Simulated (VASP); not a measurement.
# CaGa (Fd-3m) in VASP: single point with r2SCAN

Aim: the single point of CaGa with r2SCAN.

All numbers are computed with VASP 6.6.1; they aren't measurements. Logs are shortened: lines on timing, memory, paths and dates and some standing lists are left out, and cuts for length are marked.

## Step 1: The cell of the first run

The structure is cubic, space group Fd-3m (No. 227). The conventional cell has a = 7.260 Å, b = 7.260 Å, c = 7.260 Å, α = 90.00°, β = 90.00°, γ = 90.00°. Within 4.1 Å of Ga (site symmetry -43m) lie 10 Ca at 3.14 to 3.63 Å and 4 Ga at 3.14 Å. Within 4.1 Å of Ca (site symmetry -43m) lie 10 Ga at 3.14 to 3.63 Å and 4 Ca at 3.14 Å.

## Step 2: Single point, r2SCAN

Contents of POSCAR:

```
CaGa
1.0
    0.0000000000      3.6299780000      3.6299780000
    3.6299780000      0.0000000000      3.6299780000
    3.6299780000      3.6299780000      0.0000000000
Ga Ca
2 2
Direct
    0.0000000000      0.0000000000      0.0000000000
    0.2500000000      0.2500000000      0.2500000000
    0.5000000000      0.5000000000      0.5000000000
    0.7500000000      0.7500000000      0.7500000000
```

Contents of INCAR.step1:

```
PREC     = Accurate       # precision mode
ENCUT    = 550            # plane-wave cutoff, eV
ISMEAR   = 0              # smearing method
SIGMA    = 0.0107         # smearing width, eV
LREAL    = False          # projectors in reciprocal space
LASPH    = True           # aspherical terms in the spheres
NELM     = 120            # most SCF steps
NBANDS   = 31             # bands
GGA      = PE             # functional
ALGO     = Normal         # electronic algorithm
EDIFF    = 1E-5           # SCF threshold, eV
LWAVE    = True           # write WAVECAR
LCHARG   = False          # write CHGCAR
GGA_COMPAT= False
```

Contents of INCAR.step2:

```
PREC     = Accurate       # precision mode
ENCUT    = 550            # plane-wave cutoff, eV
EDIFF    = 1E-6           # SCF threshold, eV
ISMEAR   = 0              # smearing method
SIGMA    = 0.0107         # smearing width, eV
LREAL    = False          # projectors in reciprocal space
LASPH    = True           # aspherical terms in the spheres
NELM     = 120            # most SCF steps
ALGO     = Normal         # electronic algorithm
ISIF     = 2              # what is computed and relaxed
LWAVE    = False          # write WAVECAR
LCHARG   = False          # write CHGCAR
METAGGA  = R2SCAN         # meta-GGA
LMIXTAU  = True         
NBANDS   = 31             # bands
ISTART   = 1            
GGA_COMPAT= False
```

Contents of KPOINTS:

```
Automatic mesh
0
Gamma
  6 6 6
```

Potentials or basis: VASP PAW PBE potentials, release 64 (Ga_d, Ca_sv).

On the command line:

```
> cat potpaw_PBE.64/Ga_d/POTCAR potpaw_PBE.64/Ca_sv/POTCAR > POTCAR
> cp INCAR.step1 INCAR
> mpirun -np 1 vasp_std > vasp.out
> cp INCAR.step2 INCAR
> mpirun -np 1 vasp_std > vasp.out
```

OUTCAR:

```text
PREC = Accurate
   ENCUT = 550
   EDIFF = 1E-6
   ISMEAR = 0
   LREAL = False
   LASPH = True
   NELM = 120
   ISIF = 2
   METAGGA = R2SCAN
   ISTART = 1

 ion  position               nearest neighbor table
   1  0.000  0.000  0.000-
   2  0.250  0.250  0.250-
   3  0.500  0.500  0.500-   4 3.14   4 3.14   4 3.14   4 3.14
   4  0.750  0.750  0.750-   3 3.14   3 3.14   3 3.14   3 3.14

  LATTYP: Found a face centered cubic cell.
 ALAT       =     7.2599560000

  Lattice vectors:

 A1 = (   0.0000000000,   3.6299780000,   3.6299780000)
 A2 = (   3.6299780000,   0.0000000000,   3.6299780000)
 A3 = (   3.6299780000,   3.6299780000,   0.0000000000)

Analysis of symmetry for initial positions (statically):
=====================================================================
 Subroutine PRICEL returns:
 Original cell was already a primitive cell.

 Routine SETGRP: Setting up the symmetry group for a
 face centered cubic supercell.

 Subroutine GETGRP returns: Found 48 space group operations
 (whereof 24 operations were pure point group operations)
 out of a pool of 48 trial point group operations.

The static configuration has the point symmetry T_d .
 The point group associated with its full space group is O_h .

Analysis of symmetry for dynamics (positions and initial velocities):
=====================================================================
 Subroutine PRICEL returns:
 Original cell was already a primitive cell.

 Routine SETGRP: Setting up the symmetry group for a
 face centered cubic supercell.

 Subroutine GETGRP returns: Found 48 space group operations
 (whereof 24 operations were pure point group operations)
 out of a pool of 48 trial point group operations.

The dynamic configuration has the point symmetry T_d .
 The point group associated with its full space group is O_h .

 Subroutine INISYM returns: Found 48 space group operations
 (whereof 24 operations are pure point group operations),
 and found     1 'primitive' translations

----------------------------------------------------------------------------------------

                                     Primitive cell

  volume of cell :      95.6626

  direct lattice vectors                    reciprocal lattice vectors
     0.000000000  3.629978000  3.629978000    -0.137741882  0.137741882  0.137741882
     3.629978000  0.000000000  3.629978000     0.137741882 -0.137741882  0.137741882
     3.629978000  3.629978000  0.000000000     0.137741882  0.137741882 -0.137741882

  length of vectors
     5.133564119  5.133564119  5.133564119     0.238575937  0.238575937  0.238575937

  position of ions in fractional coordinates (direct lattice)
     0.000000000  0.000000000  0.000000000
     0.250000000  0.250000000  0.250000000
     0.500000000  0.500000000  0.500000000
     0.750000000  0.750000000  0.750000000

  ion indices of the primitive-cell ions
   primitive index   ion index
                 1           1
                 2           2
                 3           3
                 4           4

----------------------------------------------------------------------------------------

 KPOINTS: Automatic mesh

Automatic generation of k-mesh.
 Grid dimensions read from file:
 generate k-points for:    6    6    6

 Generating k-lattice:

  Cartesian coordinates                     Fractional coordinates (reciprocal lattice)
    -0.022956980  0.022956980  0.022956980     0.166666667  0.000000000  0.000000000
     0.022956980 -0.022956980  0.022956980     0.000000000  0.166666667  0.000000000
     0.022956980  0.022956980 -0.022956980     0.000000000  0.000000000  0.166666667

  Length of vectors
     0.039762656  0.039762656  0.039762656

  Shift w.r.t. Gamma in fractional coordinates (k-lattice)
     0.000000000  0.000000000  0.000000000

 Subroutine IBZKPT returns following result:
 ===========================================

 Found     16 irreducible k-points:

 Following reciprocal coordinates:
            Coordinates               Weight
  0.000000  0.000000  0.000000      1.000000
  0.166667  0.000000  0.000000      8.000000
  0.333333  0.000000  0.000000      8.000000
  0.500000  0.000000  0.000000      4.000000
  0.166667  0.166667  0.000000      6.000000
  0.333333  0.166667  0.000000     24.000000
[... 8 lines left out ...]
 -0.333333  0.333333  0.166667     24.000000
 -0.333333  0.500000  0.166667     12.000000
   k-points           NKPTS =     16   k-points in BZ     NKDIM =     16   number of bands    NBANDS=     31
   number of dos      NEDOS =    301   number of ions     NIONS =      4
   total plane-waves  NPLWV =  64000
   dimension x,y,z NGX =    40 NGY =   40 NGZ =   40
   dimension x,y,z NGXF=    80 NGYF=   80 NGZF=   80
   ions per type =               2   2
   NGX,Y,Z   is equivalent  to a cutoff of  12.95, 12.95, 12.95 a.u.
   NGXF,Y,Z  is equivalent  to a cutoff of  25.91, 25.91, 25.91 a.u.
 SYSTEM =  unknown system
   PREC   = accura    normal or accurate (medium, high low for compatibility)
   ISTART =      1    job   : 0-new  1-cont  2-samecut
   ICHARG =      0    charge: 1-file 2-atom 10-const
   ISPIN  =      1    spin polarized calculation?
   LNONCOLLINEAR =      F non collinear calculations
   LSORBIT =      F    spin-orbit coupling
   LASPH  =      T    aspherical Exc in radial PAW
   ENCUT  =  550.0 eV  40.42 Ry    6.36 a.u.   9.82  9.82  9.82*2*pi/ulx,y,z
   NELM   =    120;   NELMIN=  2; NELMDL=  0     # of ELM steps
   EDIFF  = 0.1E-05   stopping-criterion for ELM
   LREAL  =      F    real-space projection
   EDIFFG = 0.1E-04   stopping-criterion for IOM
   NSW    =      0    number of steps for IOM
   IBRION =     -1    ionic relax: 0-MD 1-quasi-New 2-CG
   NFREE  =      0    steps in history (QN), initial steepest desc. (CG)
   ISIF   =      2    stress and relaxation
   ISYM   =      2    0-nonsym 1-usesym 2-fastsym
   POTIM  = 0.5000    time-step for ionic-motion
   TEBEG  =    0.0;   TEEND  =   0.0 temperature during run
   PSTRESS=    0.0 pullay stress
   NELECT =      46.0000    total number of electrons
   NUPDOWN=      -1.0000    fix difference up-down
   EMIN   =  10.00;   EMAX   =-10.00  energy-range for DOS
   EFERMI =   0.00;   METHOD = LEGACY
   ISMEAR =     0;   SIGMA  =   0.01  broadening in eV -4-tet -1-fermi 0-gaus
   EFERMI_NEDOS =   21; number of points for ismear=-14 and -15
   IALGO  =     38    algorithm
   IMIX   =      4    mixing-type and parameters
     AMIX     =   0.40;   BMIX     =  1.00
     AMIX_MAG =   1.60;   BMIX_MAG =  1.00
  volume/ion in A,a.u.               =      23.92       161.39
  Fermi-wavevector in a.u.,A,eV,Ry     =   1.282567  2.423700 22.381292  1.644979
  Thomas-Fermi vector in A             =   2.414871
   LORBIT       =      0    0 simple, 1 ext, 2 COOP (PROOUT), +10 PAW based schemes
   METAGGA = R2SCAN    functional components
   LHFCALC =     F    Hartree Fock is set to
   AEXX    =    0.0000 exact exchange contribution
   IVDW    =     0    specifies the selected vdW correction
   LEPSILON=     F    determine dielectric tensor
   LRPA    =     F    only Hartree local field effects (RPA)
 non-spin polarized calculation
 Gauss-broadening in eV      SIGMA  =   0.01
  energy-cutoff  :      550.00
  volume of cell :       95.66
 maximum number of plane-waves:      2822
   NGX = 19   NGY = 19   NGZ = 19

 number of electron      45.9999980 magnetization

 Free energy of the ion-electron system (eV)
  ---------------------------------------------------
  ext. energy  EPLUGINS =         0.00000000
  ---------------------------------------------------
  free energy    TOTEN  =       -37.21418631 eV

  energy without entropy =      -37.21346761  energy(sigma->0) =      -37.21382696

 E-fermi :   4.6794     XC(G=0): -10.5704

 val. band max:        4.6730094050   @ k =   0.5000   0.3333   0.1667
 cond. band min:       4.6968940945   @ k =   0.5000   0.3333   0.0000
 fundamental gap:      0.0238846894
 Fermi energy:         4.6793889158

 k-point     1 :       0.0000    0.0000    0.0000
  band No.  band energies     occupation
      1     -39.1103      2.00000
      2     -38.9797      2.00000
      3     -19.3647      2.00000
      4     -19.3647      2.00000
      5     -19.3647      2.00000
      6     -19.0893      2.00000
[... 23 lines left out ...]
     30       8.3323      0.00000
     31       8.3323      0.00000

 k-point     2 :       0.1667    0.0000    0.0000
  band No.  band energies     occupation
      1     -39.1038      2.00000
      2     -38.9862      2.00000
      3     -19.3748      2.00000
      4     -19.3748      2.00000
      5     -19.3675      2.00000
      6     -19.0907      2.00000
[... 23 lines left out ...]
     30       8.4517      0.00000
     31       8.4517      0.00000

 k-point     3 :       0.3333    0.0000    0.0000
  band No.  band energies     occupation
      1     -39.0881      2.00000
      2     -39.0018      2.00000
      3     -19.3931      2.00000
      4     -19.3931      2.00000
      5     -19.3747      2.00000
      6     -19.0916      2.00000
[... 23 lines left out ...]
     30       8.7073      0.00000
     31       8.7073      0.00000

 k-point     4 :       0.5000    0.0000    0.0000
  band No.  band energies     occupation
      1     -39.0776      2.00000
      2     -39.0124      2.00000
      3     -19.4015      2.00000
      4     -19.4015      2.00000
      5     -19.3791      2.00000
      6     -19.0911      2.00000
[... 363 lines left out ...]
     30       8.3236      0.00000
     31       8.6517      0.00000

 k-point    15 :      -0.3333    0.3333    0.1667
  band No.  band energies     occupation
      1     -39.0613      2.00000
      2     -39.0287      2.00000
      3     -19.4452      2.00000
      4     -19.4252      2.00000
      5     -19.2865      2.00000
      6     -19.1767      2.00000
[... 23 lines left out ...]
     30       8.1528      0.00000
     31       8.3656      0.00000

 k-point    16 :      -0.3333    0.5000    0.1667
  band No.  band energies     occupation
      1     -39.0450      2.00000
      2     -39.0450      2.00000
      3     -19.4410      2.00000
      4     -19.4410      2.00000
      5     -19.2327      2.00000
      6     -19.2327      2.00000
[... 23 lines left out ...]
     30       7.6991      0.00000
     31       8.4239      0.00000

------------------------ aborting loop because EDIFF is reached ----------------------------------------

  FORCE on cell =-STRESS in cart. coord.  units (eV):
  Direction    XX          YY          ZZ          XY          YZ          ZX
  --------------------------------------------------------------------------------------
  -------------------------------------------------------------------------------------
  Total        0.8256770      0.8256770      0.8256770     -0.0000000     -0.0000000      0.0000000
  in kB       13.8286184     13.8286184     13.8286184     -0.0000000     -0.0000000      0.0000000
  external PRESSURE =      13.8286184 kB  Pullay stress =       0.0000000 kB

 VOLUME and BASIS-vectors are now :
 -----------------------------------------------------------------------------
  energy-cutoff  :      550.00
  volume of cell :       95.66
      direct lattice vectors                 reciprocal lattice vectors
     0.000000000  3.629978000  3.629978000    -0.137741882  0.137741882  0.137741882
     3.629978000  0.000000000  3.629978000     0.137741882 -0.137741882  0.137741882
     3.629978000  3.629978000  0.000000000     0.137741882  0.137741882 -0.137741882

 POSITION                                       TOTAL-FORCE (eV/Angst)
 -----------------------------------------------------------------------------------
      0.00000      0.00000      0.00000        -0.000000     -0.000000     -0.000000
      1.81499      1.81499      1.81499         0.000000      0.000000      0.000000
      3.62998      3.62998      3.62998         0.000000     -0.000000     -0.000000
      5.44497      5.44497      5.44497         0.000000     -0.000000     -0.000000
 -----------------------------------------------------------------------------------
    total drift:                               -0.000000      0.000000      0.000000

  FREE ENERGIE OF THE ION-ELECTRON SYSTEM (eV)
  ---------------------------------------------------
  free  energy   TOTEN  =       -37.2141863115 eV

  energy  without entropy=      -37.2134676132  energy(sigma->0) =      -37.21382696
```

Wall time 3.3 min (1 thread of Intel Xeon 8481C, shared host); peak memory 0.27 GiB.

Results:

```
Free energy            : -37.2142 eV
Pressure               : 1.4 GPa
Band gap on the k mesh : zero (bands 23 and 24 overlap by 1.38 eV)
```

Caveat: the PAW data sets were made with another functional, which shifts forces and pressure a little.

The gap in the log of VASP goes by the Fermi energy; the results here count the filled bands.